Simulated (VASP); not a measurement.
Computed with LDA (Ceperley-Alder, Perdew-Zunger), VASP's LDA PAW potentials (set 64) (plane waves; VASP).

A VASP calculation is set up with these files.

**KPOINTS**
```
k-points along high-symmetry lines
15
Line-mode
Reciprocal
  0.000000   0.000000   0.000000 ! GAMMA
 -0.500000  -0.500000   0.000000 ! X

 -0.500000  -0.500000   0.000000 ! X
 -0.375000  -0.375000   0.250000 ! U

 -0.375000   0.000000   0.375000 ! K
  0.000000   0.000000   0.000000 ! GAMMA

  0.000000   0.000000   0.000000 ! GAMMA
 -0.000000  -0.000000   0.500000 ! L

 -0.000000  -0.000000   0.500000 ! L
 -0.500000  -0.250000   0.250000 ! W

 -0.500000  -0.250000   0.250000 ! W
 -0.500000  -0.500000   0.000000 ! X
```

**POSCAR**
```
HgTe
3.2241340
  0.0000000000   1.0000001492   1.0000001492
  1.0000001492   0.0000000000   1.0000001492
  1.0000001492   1.0000001492   0.0000000000
Hg Te
1 1
Cart
  0.0000000000   0.0000000000   0.0000000000
  0.5000000746   0.5000000746   0.5000000746
```

**INCAR**
```
ALGO  =  Normal
EDIFF  =  1E-7
ENCUT  =  400
ICHARG  =  11
ISMEAR  =  0
LASPH  =  T
LCHARG  =  F
LMAXMIX  =  6
LORBIT  =  11
LREAL  =  F
LWAVE  =  F
NELM  =  100
PREC  =  Accurate
SIGMA  =  0.05
SYSTEM  =  HgTe
```

POTCAR, in this order: Hg Te (LDA.64 set). Program: vasp_std. Read from the step before: CHGCAR.

What VASP printed:

**OUTCAR**
```
 ion  position               nearest neighbor table
   1  0.000  0.000  0.000-   2 2.79   2 2.79   2 2.79   2 2.79
   2  0.250  0.250  0.250-   1 2.79   1 2.79   1 2.79   1 2.79
  LATTYP: Found a face centered cubic cell.
 ALAT       =     6.4482689620
 Subroutine PRICEL returns:
 Original cell was already a primitive cell.
 Subroutine GETGRP returns: Found 24 space group operations
The static configuration has the point symmetry T_d .
The dynamic configuration has the point symmetry T_d .
 Subroutine INISYM returns: Found 24 space group operations
   k-points           NKPTS =     90   k-points in BZ     NKDIM =     90   number of bands    NBANDS=     13
   number of dos      NEDOS =    301   number of ions     NIONS =      2
   total plane-waves  NPLWV =  27000
   dimension x,y,z NGX =    30 NGY =   30 NGZ =   30
   dimension x,y,z NGXF=    60 NGYF=   60 NGZF=   60
   ions per type =               1   1
   PREC   = accura    normal or accurate (medium, high low for compatibility)
   ISTART =      0    job   : 0-new  1-cont  2-samecut
   ICHARG =     11    charge: 1-file 2-atom 10-const
   ISPIN  =      1    spin polarized calculation?
   LNONCOLLINEAR =      F non collinear calculations
   LSORBIT =      F    spin-orbit coupling
   INIWAV =      1    electr: 0-lowe 1-rand  2-diag
   ENCUT  =  400.0 eV  29.40 Ry    5.42 a.u.   7.44  7.44  7.44*2*pi/ulx,y,z
   NELM   =    100;   NELMIN=  2; NELMDL= -5     # of ELM steps
   EDIFF  = 0.1E-06   stopping-criterion for ELM
   LREAL  =      F    real-space projection
   NLSPLINE    = F    spline interpolate recip. space projectors
   LMAXMIX     =    6 max onsite mixed and CHGCAR
   VOSKOWN=      0    Vosko Wilk Nusair interpolation
   EDIFFG = 0.1E-05   stopping-criterion for IOM
   NSW    =      0    number of steps for IOM
   NBLOCK =      1;   KBLOCK =      1    inner block; outer block
   IBRION =     -1    ionic relax: 0-MD 1-quasi-New 2-CG
   NFREE  =      0    steps in history (QN), initial steepest desc. (CG)
   ISIF   =      2    stress and relaxation
   ISYM   =      2    0-nonsym 1-usesym 2-fastsym
   TEIN   =    0.0    initial temperature
   TEBEG  =    0.0;   TEEND  =   0.0 temperature during run
...
```

OSZICAR:
```
       N       E                     dE             d eps       ncg     rms          rms(c)
DAV:   1     0.926547326920E+02    0.92655E+02   -0.71921E+03  2372   0.968E+02
DAV:   2    -0.504693312265E+00   -0.93159E+02   -0.89397E+02  2683   0.249E+02
DAV:   3    -0.398741694366E+01   -0.34827E+01   -0.34478E+01  2845   0.492E+01
DAV:   4    -0.402255004599E+01   -0.35133E-01   -0.35095E-01  3284   0.457E+00
DAV:   5    -0.402270815794E+01   -0.15811E-03   -0.15811E-03  2820   0.247E-01
DAV:   6    -0.402271292696E+01   -0.47690E-05   -0.47689E-05  3356   0.283E-02
DAV:   7    -0.402271303591E+01   -0.10895E-06   -0.10889E-06  2407   0.258E-03
DAV:   8    -0.402271304161E+01   -0.56993E-08   -0.55050E-08  1900   0.534E-04
   1 F= -.40227130E+01 E0= -.40211465E+01  d E =-.313313E-02
```

### OUTCAR
```
 val. band max:        2.9807295314   @ k =   0.0000   0.0000   0.0000

 cond. band min:       3.0933227450   @ k =   0.0000   0.0000   0.0357



 k-point     1 :       0.0000    0.0000    0.0000
  band No.  band energies     occupation
      1      -9.1131      2.00000
      2      -4.4364      2.00000
      3      -4.4364      2.00000
      4      -4.4364      2.00000
      5      -3.8944      2.00000
      6      -3.8944      2.00000
      7       2.1309      2.00000
      8       2.9807      1.46217
      9       2.9807      1.46217
     10       2.9807      1.46217
     11       7.1256      0.00000
     12       7.1256      0.00000
     13       7.1256      0.00000

 k-point     2 :      -0.0357   -0.0357    0.0000
  band No.  band energies     occupation
      1      -9.1043      2.00000
      2      -4.4359      2.00000
      3      -4.4328      2.00000
      4      -4.4328      2.00000
      5      -3.8959      2.00000
      6      -3.8936      2.00000
      7       1.9440      2.00000
      8       2.9357      1.94125
      9       2.9357      1.94125
     10       3.1662      0.00000
     11       7.0287      0.00000
     12       7.1824      0.00000
     13       7.1824      0.00000

 k-point     3 :      -0.0714   -0.0714    0.0000
  band No.  band energies     occupation
      1      -9.0780      2.00000
      2      -4.4343      2.00000
      3      -4.4222      2.00000
      4      -4.4222      2.00000
      5      -3.9001      2.00000
      6      -3.8913      2.00000
      7       1.5800      2.00000
      8       2.8085      2.00000
      9       2.8085      2.00000
     10       3.5233      0.00000
     11       6.7977      0.00000
     12       7.3449      0.00000
     13       7.3449      0.00000

 k-point     4 :      -0.1071   -0.1071    0.0000
  band No.  band energies     occupation
      1      -9.0353      2.00000
      2      -4.4306      2.00000
      3      -4.4047      2.00000
      4      -4.4047      2.00000
...
```

The density is held fixed in this step, so its total energy and stress have no physical meaning. Unless said otherwise, spin-orbit coupling is left out, though it shifts the bands of the heavy elements here.

The compound is HgTe in the zinc blende structure. It was relaxed first. The valence and conduction band edges that VASP prints don't mark a real gap: the threefold level at Γ is only partly filled, and bands 8 to 10 meet there, so the gap is zero at this level.
